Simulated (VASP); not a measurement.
```
CdS
1.0
    0.00000     2.91323     2.91323
    2.91323     0.00000     2.91323
    2.91323     2.91323     0.00000
Cd S
1 1
Direct
  0.00000   0.00000   0.00000
  0.25429   0.24571   0.24571
```

All values below come from PBEsol GGA, VASP's PBE PAW potentials (set 64) (plane waves; VASP). Run with 480 eV cut-off, 8×8×8 Γ-centred mesh, Gaussian smearing of 0.050 eV, potentials Cd S.

### Question
Which forces act on the atoms, in eV/Å?

### Answer

| atom | Fx | Fy | Fz |
|---|---|---|---|
| Cd1 | -0.127 | 0.000 | 0.000 |
| S2 | 0.127 | 0.000 | 0.000 |

### Question
Give the stress tensor in GPa (positive for a compressed cell).

### Answer

```
0.30  0.00  0.00
0.00  0.32  0.54
0.00  0.54  0.32
```
The pressure is its mean diagonal, 0.32 GPa.

The compound is CdS in the zinc blende structure, a metastable form; wurtzite is the usual one. This cell was strained or had an atom moved on purpose.
